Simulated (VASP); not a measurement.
Computed with PBE GGA with D3 dispersion (zero damping), VASP's PBE PAW potentials (set 64) (plane waves; VASP).

VASP ran on this input.

### INCAR
```
# general
SYSTEM  = EuO
PREC    = Accurate
ENCUT   = 520
LREAL   = .FALSE.   # projection in real space or not
LASPH   = .TRUE.   # aspherical one-centre terms

# electronic loop
EDIFF   = 1E-7   # SCF stop (eV)
NELM    = 100   # most electronic steps
ALGO    = Normal   # blocked Davidson
LMAXMIX = 6   # l cut-off of mixed one-centre charges

# smearing
ISMEAR  = 0   # Gaussian
SIGMA   = 0.05

# functional
GGA     = PE   # PBE
IVDW    = 11   # D3, zero damping

# ions
ISIF    = 2   # forces and stress, cell fixed

# output
LWAVE   = .FALSE.
LCHARG  = .FALSE.
```

File POSCAR:
```
EuO
3.4516360
  0.0000000000   0.7071066980   0.7071066980
  0.7071066980   0.0000000000   0.7071066980
  0.7071066980   0.7071066980   0.0000000000
Eu O
1 1
Cart
  0.0000000000   0.0000000000   0.0000000000
  0.7071066980   0.7071066980   0.7071066980
```

KPOINTS:
```
kpoints
0
gamma
 9 9 9
```

POTCAR, in this order: Eu_2 O (PBE.64 set). Program: vasp_std.

Output

OSZICAR:
```
       N       E                     dE             d eps       ncg     rms          rms(c)
DAV:   1     0.969728221394E+02    0.96973E+02   -0.63052E+03   802   0.122E+03
DAV:   2    -0.686991421594E+01   -0.10384E+03   -0.97844E+02  1190   0.341E+02
DAV:   3    -0.150274239537E+02   -0.81575E+01   -0.79440E+01  1196   0.987E+01
DAV:   4    -0.151334222947E+02   -0.10600E+00   -0.10574E+00  1199   0.971E+00
DAV:   5    -0.151344880436E+02   -0.10657E-02   -0.10649E-02  1105   0.728E-01    0.187E+01
DAV:   6    -0.132325864760E+02    0.19019E+01   -0.12625E+01  1227   0.310E+01    0.186E+01
DAV:   7    -0.131684566856E+02    0.64130E-01   -0.51777E-01  1168   0.685E+00    0.111E+01
DAV:   8    -0.131812720554E+02   -0.12815E-01   -0.81761E-02  1208   0.368E+00    0.454E-01
DAV:   9    -0.131808171198E+02    0.45494E-03   -0.50726E-03  1231   0.651E-01    0.130E-01
DAV:  10    -0.131811763494E+02   -0.35923E-03   -0.78323E-04  1104   0.333E-01    0.435E-02
DAV:  11    -0.131811719439E+02    0.44055E-05   -0.95549E-05  1242   0.115E-01    0.187E-02
DAV:  12    -0.131811739001E+02   -0.19562E-05   -0.34943E-05  1043   0.579E-02    0.525E-03
DAV:  13    -0.131811738842E+02    0.15840E-07   -0.17931E-06  1115   0.149E-02    0.603E-04
DAV:  14    -0.131811739795E+02   -0.95234E-07   -0.55467E-08   520   0.262E-03
   1 F= -.13677271E+02 E0= -.13677271E+02  d E =-.198392E-13
```

### OUTCAR
```
------------------------ aborting loop because EDIFF is reached ----------------------------------------
 Edisp (eV)   -0.49610
  FORCE on cell =-STRESS in cart. coord.  units (eV):
  Direction    XX          YY          ZZ          XY          YZ          ZX
  --------------------------------------------------------------------------------------
  Total       0.71285     0.71285     0.71285     0.00000    -0.00000     0.00000
  in kB      39.27789    39.27789    39.27789     0.00000    -0.00000     0.00000
  external pressure =       39.28 kB  Pullay stress =        0.00 kB
  volume of cell :       29.08
      direct lattice vectors                 reciprocal lattice vectors
     0.000000000  2.440674935  2.440674935    -0.204861366  0.204861366  0.204861366
     2.440674935  0.000000000  2.440674935     0.204861366 -0.204861366  0.204861366
     2.440674935  2.440674935  0.000000000     0.204861366  0.204861366 -0.204861366
  FREE ENERGIE OF THE ION-ELECTRON SYSTEM (eV)
  ---------------------------------------------------
  free  energy   TOTEN  =       -13.6772709109 eV

  energy  without entropy=      -13.6772709109  energy(sigma->0) =      -13.67727091
```
(Selected blocks of OUTCAR.)

### OUTCAR
```
 val. band max:        1.8939155422   @ k =   0.4444   0.4444   0.0000

 cond. band min:       4.5321633407   @ k =   0.4444   0.4444   0.0000


 Fermi energy:         2.1382525257

 k-point     1 :       0.0000    0.0000    0.0000
  band No.  band energies     occupation
      1     -13.6539      2.00000
      2     -12.2467      2.00000
      3     -12.2467      2.00000
      4     -12.2467      2.00000
      5       1.7829      2.00000
      6       1.7829      2.00000
      7       1.7829      2.00000
      8       6.7780      0.00000
      9       7.9516      0.00000
     10       7.9516      0.00000
     11       7.9516      0.00000

 k-point     2 :       0.1111    0.0000    0.0000
  band No.  band energies     occupation
      1     -14.1237      2.00000
      2     -12.2624      2.00000
      3     -12.2624      2.00000
      4     -11.8394      2.00000
      5       1.3419      2.00000
      6       1.5425      2.00000
      7       1.5425      2.00000
      8       7.4438      0.00000
      9       7.8381      0.00000
     10       8.2574      0.00000
     11       8.2574      0.00000

 k-point     3 :       0.2222    0.0000    0.0000
  band No.  band energies     occupation
      1     -14.8850      2.00000
      2     -12.3016      2.00000
      3     -12.3016      2.00000
      4     -11.2346      2.00000
      5       0.4552      2.00000
      6       1.0068      2.00000
      7       1.0068      2.00000
      8       7.8371      0.00000
      9       8.9832      0.00000
     10       9.1134      0.00000
     11       9.1134      0.00000

 k-point     4 :       0.3333    0.0000    0.0000
  band No.  band energies     occupation
      1     -15.5144      2.00000
      2     -12.3449      2.00000
      3     -12.3449      2.00000
      4     -10.7803      2.00000
      5      -0.3553      2.00000
      6       0.4871      2.00000
      7       0.4871      2.00000
      8       8.2289      0.00000
      9      10.2931      0.00000
...
```

The 4f electrons are frozen in the core of the lanthanide potential, so 4f levels, which can set the real gap, and their magnetism are missing.

The compound is EuO in the rock salt structure. This cell is one point of a volume scan, at 0.97 of the reference volume.
